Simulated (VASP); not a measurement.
OSZICAR of a VASP run on CsBr (space group Pm-3m):

**OSZICAR**
```
       N       E                     dE             d eps       ncg     rms          rms(c)
DAV:   1     0.736777689502E+02    0.73678E+02   -0.49919E+03    96   0.750E+02
DAV:   2    -0.991131266045E+00   -0.74669E+02   -0.71011E+02   140   0.158E+02
DAV:   3    -0.606570410253E+01   -0.50746E+01   -0.50645E+01   112   0.469E+01
DAV:   4    -0.611192612277E+01   -0.46222E-01   -0.46184E-01   116   0.519E+00
DAV:   5    -0.611235621961E+01   -0.43010E-03   -0.43005E-03   112   0.492E-01    0.187E+00
DAV:   6    -0.585911444156E+01    0.25324E+00   -0.36906E-01   104   0.314E+00    0.117E+00
DAV:   7    -0.581651327157E+01    0.42601E-01   -0.22439E-01   108   0.243E+00    0.658E-01
DAV:   8    -0.582026134523E+01   -0.37481E-02   -0.14012E-02   104   0.825E-01    0.106E-01
DAV:   9    -0.582045416660E+01   -0.19282E-03   -0.19529E-03   108   0.259E-01    0.800E-02
DAV:  10    -0.582060120931E+01   -0.14704E-03   -0.20231E-04    96   0.112E-01    0.105E-02
DAV:  11    -0.582060626448E+01   -0.50552E-05   -0.14966E-05   112   0.265E-02    0.488E-03
DAV:  12    -0.582060622094E+01    0.43536E-07   -0.21562E-06    88   0.103E-02
   1 F= -.58206062E+01 E0= -.58206062E+01  d E =-.145214E-10
```

Task: Which electronic solver shows in the log?

Result: It is blocked Davidson (ALGO = Normal, or the opening steps of other solvers). The INCAR had ALGO = Normal.

Task: Can the final energy be trusted as converged?

Result: The calculation finished and met its thresholds. It stopped with EDIFF = 1E-6, NELM = 100 (PBE GGA, plane waves, VASP's PBE PAW potentials (set 64)).

The structure is a typed CsBr crystal (Pm-3m). The cell was not relaxed at this level. The k-mesh is coarse (spacing up to 0.74 per Å, 2π included), so the numbers may not be converged in it. The run is one of a series of settings (KPOINTS 2×2×2 Γ-centred mesh against the base run), some of them coarse on purpose.
